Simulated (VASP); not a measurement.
Calculation: PBE GGA, VASP's PBE PAW potentials (set 64) (plane waves; VASP).

VASP input:

INCAR:
```
ALGO = Normal
EDIFF = 1E-6
EDIFFG = -0.02
ENCUT = 400
GGA = PE
IBRION = 2
ISIF = 3
ISMEAR = 1
LASPH = .TRUE.
LCHARG = .FALSE.
LMAXMIX = 6
LREAL = Auto
LWAVE = .FALSE.
NELM = 100
NSW = 60
PREC = Accurate
SIGMA = 0.1
SYSTEM = Cd2Hg6Te8
```

File KPOINTS:
```
Automatic mesh
0
Gamma
4 4 4
0 0 0
```

### POSCAR
```
Cd2Hg6Te8
1
   -0.0003027096     6.6587563687     6.6587281014
    6.6587563687    -0.0003027096     6.6587281014
    6.6584536591     6.6584536591     0.0000000000
Hg Te Cd
6 8 2
Direct
  0.0000161843   0.0000161843   0.9999838157
  0.0000161843   0.0000161843   0.4999838157
  0.0000437091   0.4999642332   0.9999960288
  0.0000437091   0.4999642332   0.4999960288
  0.4999642332   0.0000437091   0.9999960288
  0.4999642332   0.0000437091   0.4999960288
  0.1249973374   0.1249973374   0.1250026626
  0.1249973374   0.1249973374   0.6250026626
  0.1253063063   0.6249034142   0.1248951398
  0.1253063063   0.6249034142   0.6248951398
  0.6249034142   0.1253063063   0.1248951398
  0.6249034142   0.1253063063   0.6248951398
  0.6247438937   0.6247438937   0.1252561063
  0.6247438937   0.6247438937   0.6252561063
  0.5000249218   0.5000249218   0.9999750782
  0.5000249218   0.5000249218   0.4999750782
```

POTCAR, in this order: Hg Te Cd (PBE.64 set). Program: vasp_std.

What VASP printed:

**OSZICAR**
```
       N       E                     dE             d eps       ncg     rms          rms(c)
DAV:   1     0.856129211819E+03    0.85613E+03   -0.54058E+04  3096   0.117E+03
DAV:   2     0.227471022017E+02   -0.83338E+03   -0.80574E+03  3494   0.298E+02
DAV:   3    -0.320412180876E+02   -0.54788E+02   -0.54107E+02  3528   0.748E+01
DAV:   4    -0.331358456662E+02   -0.10946E+01   -0.10906E+01  3548   0.951E+00
DAV:   5    -0.331542215040E+02   -0.18376E-01   -0.18368E-01  3528   0.133E+00    0.173E+01
DAV:   6    -0.315137485400E+02    0.16405E+01   -0.42833E+00  3416   0.114E+01    0.138E+01
DAV:   7    -0.314968449447E+02    0.16904E-01   -0.16814E+00  3320   0.357E+00    0.527E+00
DAV:   8    -0.314838691358E+02    0.12976E-01   -0.17145E-01  3300   0.217E+00    0.171E+00
DAV:   9    -0.314852903054E+02   -0.14212E-02   -0.18155E-02  3294   0.721E-01    0.577E-01
DAV:  10    -0.314849518728E+02    0.33843E-03   -0.29801E-03  3476   0.252E-01    0.149E-01
DAV:  11    -0.314850404593E+02   -0.88587E-04   -0.12850E-03  3332   0.143E-01    0.660E-02
DAV:  12    -0.314850471137E+02   -0.66544E-05   -0.16323E-04  3332   0.588E-02    0.403E-02
DAV:  13    -0.314850621749E+02   -0.15061E-04   -0.23744E-05  3284   0.217E-02    0.170E-02
DAV:  14    -0.314850708549E+02   -0.86800E-05   -0.15708E-05  3276   0.135E-02    0.238E-03
DAV:  15    -0.314850714574E+02   -0.60250E-06   -0.63304E-07  2052   0.290E-03
   1 F= -.31485071E+02 E0= -.31486006E+02  d E =-.314851E+02
       N       E                     dE             d eps       ncg     rms          rms(c)
DAV:   1    -0.315995111772E+02   -0.11444E+00   -0.24637E+00  3238   0.798E+00    0.249E+00
DAV:   2    -0.315008726182E+02    0.98639E-01   -0.28956E-01  3210   0.326E+00    0.750E-01
DAV:   3    -0.314910290508E+02    0.98436E-02   -0.34187E-02  3256   0.727E-01    0.772E-01
DAV:   4    -0.314894959379E+02    0.15331E-02   -0.35767E-03  3292   0.238E-01    0.184E-01
DAV:   5    -0.314889953716E+02    0.50057E-03   -0.22710E-03  3364   0.235E-01    0.113E-01
DAV:   6    -0.314890194545E+02   -0.24083E-04   -0.15946E-04  3258   0.612E-02    0.732E-02
DAV:   7    -0.314890120146E+02    0.74399E-05   -0.36306E-05  3516   0.276E-02    0.253E-02
DAV:   8    -0.314890157451E+02   -0.37305E-05   -0.13750E-05  3352   0.116E-02    0.109E-02
DAV:   9    -0.314890158279E+02   -0.82857E-07   -0.51485E-07  1836   0.265E-03
   2 F= -.31489016E+02 E0= -.31489897E+02  d E =-.394437E-02
       N       E                     dE             d eps       ncg     rms          rms(c)
DAV:   1    -0.314916867643E+02   -0.26710E-02   -0.56559E-02  3248   0.121E+00    0.387E-01
DAV:   2    -0.314894553687E+02    0.22314E-02   -0.65240E-03  3222   0.488E-01    0.118E-01
DAV:   3    -0.314892207946E+02    0.23457E-03   -0.75621E-04  3262   0.109E-01    0.121E-01
DAV:   4    -0.314891658578E+02    0.54937E-04   -0.81786E-05  3280   0.338E-02    0.285E-02
DAV:   5    -0.314891462573E+02    0.19601E-04   -0.52714E-05  3378   0.358E-02    0.172E-02
DAV:   6    -0.314891455221E+02    0.73518E-06   -0.36301E-06  2406   0.964E-03
   3 F= -.31489146E+02 E0= -.31490035E+02  d E =-.407406E-02
       N       E                     dE             d eps       ncg     rms          rms(c)
DAV:   1    -0.314892665959E+02   -0.12034E-03   -0.26630E-03  3276   0.262E-01    0.845E-02
DAV:   2    -0.314891594151E+02    0.10718E-03   -0.31764E-04  3222   0.108E-01    0.267E-02
DAV:   3    -0.314891471288E+02    0.12286E-04   -0.37145E-05  3290   0.239E-02    0.269E-02
DAV:   4    -0.314891420233E+02    0.51055E-05   -0.40786E-06  2416   0.768E-03    0.624E-03
DAV:   5    -0.314891398449E+02    0.21784E-05   -0.24754E-06  1710   0.801E-03    0.355E-03
DAV:   6    -0.314891394955E+02    0.34941E-06   -0.34334E-07  1704   0.281E-03
   4 F= -.31489139E+02 E0= -.31490031E+02  d E =-.406804E-02
       N       E                     dE             d eps       ncg     rms          rms(c)
DAV:   1    -0.314891715155E+02   -0.31671E-04   -0.66523E-04  3264   0.132E-01    0.418E-02
DAV:   2    -0.314891441458E+02    0.27370E-04   -0.75269E-05  3210   0.524E-02    0.122E-02
DAV:   3    -0.314891420187E+02    0.21271E-05   -0.87538E-06  3200   0.118E-02    0.127E-02
DAV:   4    -0.314891430458E+02   -0.10271E-05   -0.82348E-07  1680   0.358E-03    0.263E-03
DAV:   5    -0.314891435997E+02   -0.55395E-06   -0.70981E-07  1656   0.419E-03
   5 F= -.31489144E+02 E0= -.31490034E+02  d E =-.407214E-02
       N       E                     dE             d eps       ncg     rms          rms(c)
DAV:   1    -0.314892636846E+02   -0.12064E-03   -0.65461E-03  3162   0.215E-01    0.320E-02
DAV:   2    -0.314892783084E+02   -0.14624E-04   -0.20395E-04  3410   0.348E-02    0.147E-02
DAV:   3    -0.314892772603E+02    0.10481E-05   -0.41045E-06  2668   0.720E-03    0.879E-03
DAV:   4    -0.314892768395E+02    0.42088E-06   -0.11407E-06  1924   0.406E-03
   6 F= -.31489277E+02 E0= -.31490170E+02  d E =-.133240E-03
```

OUTCAR:
```
------------------------ aborting loop because EDIFF is reached ----------------------------------------
  FORCE on cell =-STRESS in cart. coord.  units (eV):
  Direction    XX          YY          ZZ          XY          YZ          ZX
  --------------------------------------------------------------------------------------
  Total        0.0072517      0.0072517     -0.0072590      0.0172957      0.0000000      0.0000000
  in kB        0.0198288      0.0198288     -0.0198489      0.0472928      0.0000000      0.0000000
  external PRESSURE =       0.0066029 kB  Pullay stress =       0.0000000 kB
  volume of cell :      585.94
      direct lattice vectors                 reciprocal lattice vectors
     0.000295190  6.641832758  6.641230510    -0.075283772  0.075283772  0.075287253
     6.641832758  0.000295190  6.641230510     0.075283772 -0.075283772  0.075287253
     6.642127948  6.642127948  0.000000000     0.075277080  0.075277080 -0.075287253
  FREE ENERGIE OF THE ION-ELECTRON SYSTEM (eV)
  ---------------------------------------------------
  free  energy   TOTEN  =       -31.4892768395 eV

  energy  without entropy=      -31.4919550237  energy(sigma->0) =      -31.49016957

 reached required accuracy - stopping structural energy minimisation
```
(Selected blocks of OUTCAR.)

**CONTCAR**
```
Cd2Hg6Te8
   1.00000000000000
     0.0002951898555872    6.6418327579418568    6.6412305096746085
     6.6418327579418568    0.0002951898555872    6.6412305096746085
     6.6421279477974444    6.6421279477974444    0.0000000000000000
  Hg              Te              Cd
     6     8     2
Direct
     0.0000192859078473    0.0000192859078473    0.9999807140921526
     0.0000192859078473    0.0000192859078473    0.4999807140921527
     0.0000464081336400    0.4999700774042818    0.9999917571810346
     0.0000464081336400    0.4999700774042818    0.4999917571810346
     0.4999700774042818    0.0000464081336400    0.9999917571810346
     0.4999700774042818    0.0000464081336400    0.4999917571810346
     0.1249415938107555    0.1249415938107555    0.1250584061892445
     0.1249415938107555    0.1249415938107555    0.6250584061892445
     0.1255265344807701    0.6248604602476001    0.1248065026858158
     0.1255265344807701    0.6248604602476001    0.6248065026858157
     0.6248604602476001    0.1255265344807701    0.1248065026858158
     0.6248604602476001    0.1255265344807701    0.6248065026858157
     0.6245563248180105    0.6245563248180105    0.1254436751819894
     0.6245563248180105    0.6245563248180105    0.6254436751819895
     0.5000793151970874    0.5000793151970874    0.9999206848029126
     0.5000793151970874    0.5000793151970874    0.4999206848029126
```
